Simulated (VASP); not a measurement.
VASP runs on MnAs (NiAs type) share one base input (PBE GGA, plane waves, VASP's PBE PAW potentials (set 64)) and change the settings named in each case.

**POSCAR**
```
MnAs
3.720
  0.5000000000  -0.8660252688   0.0000000000
  0.5000000000   0.8660252688   0.0000000000
  0.0000000000   0.0000000000   1.5322580645
Mn As
2 2
Cartesian
  0.0000000000   0.0000000000   0.7661290323
  0.0000000000   0.0000000000   0.0000000000
  0.5000000000   0.2886756670   0.3830645161
  0.5000000000  -0.2886756670   1.1491935484
```

INCAR:
```
# general
SYSTEM   =  MnAs
PREC     =  Accurate
ENCUT    =  400
LREAL    =  .FALSE.   # projection in real space or not
LASPH    =  .TRUE.

# electronic loop
EDIFF    =  1E-6   # SCF stop (eV)
NELM     =  100
ALGO     =  Normal
LMAXMIX  =  4

# smearing
ISMEAR   =  1   # Methfessel-Paxton
SIGMA    =  0.1   # width (eV)

# functional
GGA      =  PE

# spin
ISPIN    =  2
MAGMOM   =  2*3.6 2*0.0

# ions
ISIF     =  2   # forces and stress, cell fixed

# output
LWAVE    =  .FALSE.
LCHARG   =  .FALSE.
LORBIT   =  10
```

**KPOINTS**
```
K-points
0
Gamma
 9 9 5
0 0 0
```

POTCAR, in this order: Mn_pv As (PBE.64 set). Program: vasp_std.

Task: The input is changed, and against the base run the pressure rises by 3.99 GPa; the cell moment rises by 1.00 μB. Which change was made?
A. GGA removed, LMIXTAU = .TRUE., METAGGA = SCAN
B. IVDW = 13
C. GGA removed, LMIXTAU = .TRUE., METAGGA = TPSS
D. IVDW = 12

Result: A, GGA removed, LMIXTAU = .TRUE., METAGGA = SCAN

The moments were started parallel, and other spin orders were not tried in this run.

The compound is MnAs in the NiAs type structure. The cell was not relaxed at this level.
